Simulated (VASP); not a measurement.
Computed with r2SCAN meta-GGA, VASP's PBE PAW potentials (set 64) (plane waves; VASP).

VASP ran on this input.

### KPOINTS
```
Automatic mesh
0
Gamma
7 7 4
0 0 0
```

INCAR:
```
ALGO = Normal
EDIFF = 1E-7
EDIFFG = -0.01
ENCUT = 520
IBRION = 2
ISIF = 4
ISMEAR = 0
LASPH = .TRUE.
LCHARG = .FALSE.
LMAXMIX = 4
LMIXTAU = .TRUE.
LREAL = .FALSE.
LWAVE = .FALSE.
METAGGA = R2SCAN
NELM = 100
NSW = 30
PREC = Accurate
SIGMA = 0.05
SYSTEM = SnS2
```

File POSCAR:
```
SnS2
1.0
  1.8354234212  -3.1790468998   0.0000000000
  1.8354234212   3.1790468998   0.0000000000
  0.0000000000   0.0000000000   6.2445114841
Sn S
1 2
Direct
  0.0000000000   0.0000000000   0.0000000000
  0.3333330000   0.6666670000   0.2342000724
  0.6666670000   0.3333330000   0.7657999276
```

POTCAR, in this order: Sn_d S (PBE.64 set). Program: vasp_std.

Output

### OSZICAR
```
       N       E                     dE             d eps       ncg     rms          rms(c)
DAV:   1     0.177244900880E+03    0.17724E+03   -0.13036E+04   954   0.181E+03
DAV:   2    -0.249928203599E+02   -0.20224E+03   -0.19765E+03  1088   0.417E+02
DAV:   3    -0.465697914905E+02   -0.21577E+02   -0.20845E+02  1195   0.128E+02
DAV:   4    -0.472661416935E+02   -0.69635E+00   -0.69556E+00  1229   0.245E+01
DAV:   5    -0.472842366045E+02   -0.18095E-01   -0.18093E-01  1463   0.382E+00    0.910E+00
DAV:   6    -0.441295018988E+02    0.31547E+01   -0.20961E+00  1229   0.239E+01    0.712E+00
DAV:   7    -0.410011729851E+02    0.31283E+01   -0.90516E-01  1103   0.702E+00    0.197E+00
DAV:   8    -0.422367916241E+02   -0.12356E+01   -0.10848E+00  1004   0.842E+00    0.144E+00
DAV:   9    -0.419238722143E+02    0.31292E+00   -0.17425E-01   985   0.372E+00    0.697E-01
DAV:  10    -0.421275667070E+02   -0.20369E+00   -0.57986E-02   999   0.228E+00    0.456E-01
DAV:  11    -0.422278410780E+02   -0.10027E+00   -0.62776E-02  1007   0.224E+00    0.653E-02
DAV:  12    -0.422290199284E+02   -0.11789E-02   -0.81437E-03  1186   0.909E-01    0.156E-01
DAV:  13    -0.422316896388E+02   -0.26697E-02   -0.16384E-03  1083   0.464E-01    0.627E-02
DAV:  14    -0.422312558399E+02    0.43380E-03   -0.53466E-04  1063   0.237E-01    0.292E-02
DAV:  15    -0.422318655522E+02   -0.60971E-03   -0.53720E-04   985   0.287E-01    0.614E-02
DAV:  16    -0.422318062368E+02    0.59315E-04   -0.90288E-05  1032   0.111E-01    0.251E-02
DAV:  17    -0.422318517566E+02   -0.45520E-04   -0.98835E-06  1249   0.324E-02    0.862E-03
DAV:  18    -0.422318781421E+02   -0.26386E-04   -0.23875E-05  1054   0.465E-02    0.114E-02
DAV:  19    -0.422318820872E+02   -0.39451E-05   -0.22530E-06  1100   0.164E-02    0.427E-03
DAV:  20    -0.422318779814E+02    0.41058E-05   -0.45793E-07  1064   0.687E-03    0.167E-03
DAV:  21    -0.422318795347E+02   -0.15534E-05   -0.47824E-08   860   0.218E-03    0.493E-04
DAV:  22    -0.422318802285E+02   -0.69376E-06   -0.27243E-08   569   0.204E-03    0.889E-04
DAV:  23    -0.422318805344E+02   -0.30592E-06   -0.11344E-08   530   0.116E-03    0.208E-04
DAV:  24    -0.422318805054E+02    0.29052E-07   -0.12360E-09   527   0.356E-04
   1 F= -.42231881E+02 E0= -.42231881E+02  d E =-.422319E+02
```

OUTCAR:
```
------------------------ aborting loop because EDIFF is reached ----------------------------------------
  FORCE on cell =-STRESS in cart. coord.  units (eV):
  Direction    XX          YY          ZZ          XY          YZ          ZX
  --------------------------------------------------------------------------------------
  Total        0.0387072      0.0387072     -0.0035813      0.0000000      0.0000000      0.0000000
  in kB        0.8510226      0.8510228     -0.0787396      0.0000000      0.0000000      0.0000000
  external PRESSURE =       0.5411019 kB  Pullay stress =       0.0000000 kB
  volume of cell :       72.87
      direct lattice vectors                 reciprocal lattice vectors
     1.835423421 -3.179046900  0.000000000     0.272416705 -0.157279844  0.000000000
     1.835423421  3.179046900  0.000000000     0.272416705  0.157279844  0.000000000
     0.000000000  0.000000000  6.244511484     0.000000000  0.000000000  0.160140630
 POSITION                                       TOTAL-FORCE (eV/Angst)
 -----------------------------------------------------------------------------------
      0.00000      0.00000      0.00000         0.000000     -0.000000      0.000000
      1.83542      1.05968      1.46247        -0.000000      0.000000     -0.001714
      1.83542     -1.05968      4.78205         0.000000     -0.000000      0.001714
 -----------------------------------------------------------------------------------
    total drift:                               -0.000000      0.000000      0.000000
  FREE ENERGIE OF THE ION-ELECTRON SYSTEM (eV)
  ---------------------------------------------------
  free  energy   TOTEN  =       -42.2318805054 eV

  energy  without entropy=      -42.2318805054  energy(sigma->0) =      -42.23188051

 reached required accuracy - stopping structural energy minimisation
```
(Selected blocks of OUTCAR.)

The compound is SnS2 in the 1T layered structure. It was relaxed first, which changed the volume by +7 %.
